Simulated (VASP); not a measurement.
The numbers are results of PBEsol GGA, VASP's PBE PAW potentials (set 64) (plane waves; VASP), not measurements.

Input for VASP

### POSCAR
```
BiOF
1
    3.7341419527     0.0000000000    -0.0000000000
    0.0000000000     3.7341419527     0.0000000000
   -0.0000000000     0.0000000000     6.1625081498
Bi O F
2 2 2
Direct
  1.0000000000   0.5000000000   0.7894115973
  0.5000000000   0.0000000000   0.2105884027
  1.0000000000   1.0000000000   0.0000000000
  0.5000000000   0.5000000000   0.0000000000
  0.5000000000   0.0000000000   0.6498529200
  0.0000000000   0.5000000000   0.3501470800
```

**INCAR**
```
! general
SYSTEM  = BiOF
PREC    = Accurate
ENCUT   = 520   ! plane-wave cut-off (eV)
LREAL   = .FALSE.
LASPH   = .TRUE.   ! aspherical one-centre terms
NBANDS  = 99

! electronic loop
EDIFF   = 1E-7   ! SCF stop (eV)
NELM    = 100
ALGO    = Normal   ! blocked Davidson
LMAXMIX = 4   ! l cut-off of mixed one-centre charges

! smearing
ISMEAR  = 0
SIGMA   = 0.01   ! width (eV)

! functional
GGA     = PS

! output
LWAVE   = .FALSE.
LCHARG  = .FALSE.
NEDOS   = 1001   ! DOS grid

! other
LOPTICS = .TRUE.
CSHIFT  = 0.1
```

File KPOINTS:
```
Automatic mesh
0
Gamma
8 8 5
0 0 0
```

POTCAR, in this order: Bi_d O F (PBE.64 set). Program: vasp_std.

Output

**OSZICAR**
```
       N       E                     dE             d eps       ncg     rms          rms(c)
DAV:   1     0.652612891971E+03    0.65261E+03   -0.20325E+04  9916   0.711E+02
DAV:   2     0.617379376885E+02   -0.59087E+03   -0.51946E+03  9310   0.253E+02
DAV:   3    -0.354366180296E+02   -0.97175E+02   -0.94079E+02 10175   0.890E+01
DAV:   4    -0.390572310932E+02   -0.36206E+01   -0.36109E+01 10372   0.173E+01
DAV:   5    -0.391223164708E+02   -0.65085E-01   -0.65036E-01 13764   0.232E+00    0.130E+01
DAV:   6    -0.342096002087E+02    0.49127E+01   -0.49098E+00 13884   0.159E+01    0.471E+00
DAV:   7    -0.340828369898E+02    0.12676E+00   -0.11466E+00 10732   0.293E+00    0.267E+00
DAV:   8    -0.340290083689E+02    0.53829E-01   -0.10553E-01 11156   0.114E+00    0.107E+00
DAV:   9    -0.340218131855E+02    0.71952E-02   -0.29338E-02 11708   0.796E-01    0.263E-01
DAV:  10    -0.340213803694E+02    0.43282E-03   -0.45903E-03 10980   0.217E-01    0.110E-01
DAV:  11    -0.340217585635E+02   -0.37819E-03   -0.36690E-04 10892   0.871E-02    0.227E-02
DAV:  12    -0.340217465827E+02    0.11981E-04   -0.51805E-05 11692   0.410E-02    0.778E-03
DAV:  13    -0.340217487094E+02   -0.21267E-05   -0.45677E-06 10724   0.632E-03    0.282E-03
DAV:  14    -0.340217488261E+02   -0.11675E-06   -0.31047E-07 10652   0.199E-03    0.103E-03
DAV:  15    -0.340217488279E+02   -0.17271E-08   -0.63007E-08  9596   0.891E-04
   1 F= -.34021749E+02 E0= -.34021749E+02  d E =-.296730E-12
 imaginary and real dielectric function
```

OUTCAR:
```
------------------------ aborting loop because EDIFF is reached ----------------------------------------
  FORCE on cell =-STRESS in cart. coord.  units (eV):
  Direction    XX          YY          ZZ          XY          YZ          ZX
  --------------------------------------------------------------------------------------
  Total        0.0552361      0.0552361      0.0034297      0.0000000      0.0000000     -0.0000000
  in kB        1.0298994      1.0298994      0.0639483      0.0000000      0.0000000     -0.0000000
  external PRESSURE =       0.7079157 kB  Pullay stress =       0.0000000 kB
  volume of cell :       85.93
      direct lattice vectors                 reciprocal lattice vectors
     3.734141953  0.000000000  0.000000000     0.267799139  0.000000000  0.000000000
     0.000000000  3.734141953  0.000000000     0.000000000  0.267799139  0.000000000
     0.000000000  0.000000000  6.162508150     0.000000000  0.000000000  0.162271591
 POSITION                                       TOTAL-FORCE (eV/Angst)
 -----------------------------------------------------------------------------------
      0.00000      1.86707      4.86476         0.000000      0.000000     -0.007477
      1.86707      0.00000      1.29775         0.000000      0.000000      0.007477
      0.00000      0.00000      0.00000         0.000000      0.000000      0.000000
      1.86707      1.86707      0.00000         0.000000     -0.000000      0.000000
      1.86707      0.00000      4.00472        -0.000000     -0.000000     -0.014995
      0.00000      1.86707      2.15778         0.000000      0.000000      0.014995
 -----------------------------------------------------------------------------------
    total drift:                                0.000000      0.000000      0.000000
  FREE ENERGIE OF THE ION-ELECTRON SYSTEM (eV)
  ---------------------------------------------------
  free  energy   TOTEN  =       -34.0217488279 eV

  energy  without entropy=      -34.0217488279  energy(sigma->0) =      -34.02174883

 plasma frequency squared (from intraband transitions) (eV^2)
  --------------------------------------------------------------------------------------
       0.000       0.000      -0.000
       0.000       0.000       0.000
      -0.000       0.000       0.000

 plasma frequency squared (from interband transitions, int dw w eps(2)(w)) (eV^2)
  --------------------------------------------------------------------------------------
     651.997       0.000       0.000      -0.000       0.000      -0.000
       0.000       0.000     651.997       0.000       0.000       0.000
       0.000       0.000       0.000      -0.000     651.674       0.000
```
(Selected blocks of OUTCAR.)

The structure comes from a computed database's BiOF entry (P4/nmm); how it stands against other phases isn't given here. It was relaxed first.
